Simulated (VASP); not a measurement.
Method: r2SCAN meta-GGA, VASP's PBE PAW potentials (set 64) (plane waves; VASP).

The input files of a VASP run:

### POSCAR
```
Mg2Ge
1
    0.0000000000     3.1798473041     3.1798473041
    3.1798473041     0.0000000000     3.1798473041
    3.1798473041     3.1798473041    -0.0000000000
Mg Ge
2 1
Direct
  0.2500000000   0.2500000000   0.2500000000
  0.7500000000   0.7500000000   0.7500000000
  0.0000000000   0.0000000000   0.0000000000
```

### INCAR
```
SYSTEM  =  Mg2Ge
PREC  =  Accurate; ENCUT  =  520; LREAL  =  .FALSE.
LASPH  =  .TRUE.
EDIFF  =  1E-7; NELM  =  100; ALGO  =  Normal
LMAXMIX  =  4; LMIXTAU  =  .TRUE.
ISMEAR  =  -5
METAGGA  =  R2SCAN
ISIF  =  2
LWAVE  =  .FALSE.; LCHARG  =  .FALSE.; LORBIT  =  11
NEDOS  =  601
```

KPOINTS_OPT:
```
k-points along high-symmetry lines
10
Line-mode
Reciprocal
  0.000000   0.000000   0.000000 ! GAMMA
  0.500000   0.000000   0.500000 ! X

  0.500000   0.000000   0.500000 ! X
  0.625000   0.250000   0.625000 ! U

  0.375000   0.375000   0.750000 ! K
  0.000000   0.000000   0.000000 ! GAMMA

  0.000000   0.000000   0.000000 ! GAMMA
  0.500000   0.500000   0.500000 ! L

  0.500000   0.500000   0.500000 ! L
  0.500000   0.250000   0.750000 ! W

  0.500000   0.250000   0.750000 ! W
  0.500000   0.000000   0.500000 ! X
```

KPOINTS:
```
Regular mesh
0
Gamma
7 7 7
```

POTCAR, in this order: Mg Ge_d (PBE.64 set). Program: vasp_std.

Output of the run:

File OSZICAR:
```
       N       E                     dE             d eps       ncg     rms          rms(c)
DAV:   1     0.658463212769E+02    0.65846E+02   -0.94429E+03   530   0.241E+03
DAV:   2    -0.146199547799E+02   -0.80466E+02   -0.78621E+02   545   0.429E+02
DAV:   3    -0.247790133396E+02   -0.10159E+02   -0.10043E+02   645   0.102E+02
DAV:   4    -0.250756441895E+02   -0.29663E+00   -0.29652E+00   605   0.186E+01
DAV:   5    -0.250823620274E+02   -0.67178E-02   -0.67178E-02   691   0.300E+00    0.353E+00
DAV:   6    -0.232815325934E+02    0.18008E+01   -0.91541E-01   610   0.781E+00    0.187E+00
DAV:   7    -0.231999589082E+02    0.81574E-01   -0.52776E-01   635   0.553E+00    0.541E-01
DAV:   8    -0.235822559888E+02   -0.38230E+00   -0.27423E-01   580   0.640E+00    0.388E-01
DAV:   9    -0.232231123107E+02    0.35914E+00   -0.92927E-02   530   0.343E+00    0.181E-01
DAV:  10    -0.232183216473E+02    0.47907E-02   -0.71148E-03   565   0.745E-01    0.122E-01
DAV:  11    -0.232184402880E+02   -0.11864E-03   -0.24903E-03   590   0.807E-01    0.316E-02
DAV:  12    -0.232225103575E+02   -0.40701E-02   -0.43738E-03   525   0.712E-01    0.210E-02
DAV:  13    -0.232226781523E+02   -0.16779E-03   -0.37356E-04   570   0.173E-01    0.195E-02
DAV:  14    -0.232227671176E+02   -0.88965E-04   -0.19708E-04   520   0.167E-01    0.136E-02
DAV:  15    -0.232225087933E+02    0.25832E-03   -0.81351E-05   550   0.996E-02    0.686E-03
DAV:  16    -0.232227069178E+02   -0.19812E-03   -0.97225E-05   525   0.849E-02    0.142E-02
DAV:  17    -0.232227241339E+02   -0.17216E-04   -0.11364E-05   600   0.331E-02    0.125E-02
DAV:  18    -0.232227240778E+02    0.56045E-07   -0.18416E-07   601   0.335E-03
   1 F= -.23222724E+02 E0= -.23222724E+02  d E =0.000000E+00
       N       E                     dE             ncg
       N       E                     dE             ncg
       N       E                     dE             ncg
```

File OUTCAR:
```
------------------------ aborting loop because EDIFF is reached ----------------------------------------
  FORCE on cell =-STRESS in cart. coord.  units (eV):
  Direction    XX          YY          ZZ          XY          YZ          ZX
  --------------------------------------------------------------------------------------
  Total        0.0538904      0.0538904      0.0538904      0.0000000      0.0000000      0.0000000
  in kB        1.3426816      1.3426816      1.3426816      0.0000000      0.0000000      0.0000000
  external PRESSURE =       1.3426816 kB  Pullay stress =       0.0000000 kB
  volume of cell :       64.31
      direct lattice vectors                 reciprocal lattice vectors
     0.000000000  3.179847304  3.179847304    -0.157240255  0.157240255  0.157240255
     3.179847304  0.000000000  3.179847304     0.157240255 -0.157240255  0.157240255
     3.179847304  3.179847304  0.000000000     0.157240255  0.157240255 -0.157240255
 POSITION                                       TOTAL-FORCE (eV/Angst)
 -----------------------------------------------------------------------------------
      1.58992      1.58992      1.58992        -0.000000     -0.000000     -0.000000
      4.76977      4.76977      4.76977         0.000000      0.000000      0.000000
      0.00000      0.00000      0.00000        -0.000000     -0.000000      0.000000
 -----------------------------------------------------------------------------------
    total drift:                               -0.000000      0.000000     -0.000000
  FREE ENERGIE OF THE ION-ELECTRON SYSTEM (eV)
  ---------------------------------------------------
  free  energy   TOTEN  =       -23.2227240778 eV

  energy  without entropy=      -23.2227240778  energy(sigma->0) =      -23.22272408

 total charge

# of ion       s       p       d       tot
------------------------------------------
    1        0.168   0.139   0.023   0.330
    2        0.168   0.139   0.023   0.330
    3        1.087   1.446   9.956  12.489
--------------------------------------------------
tot          1.423   1.724  10.002  13.150
```
(Selected blocks of OUTCAR.)

The compound is Mg2Ge in the antifluorite structure. It was relaxed first.
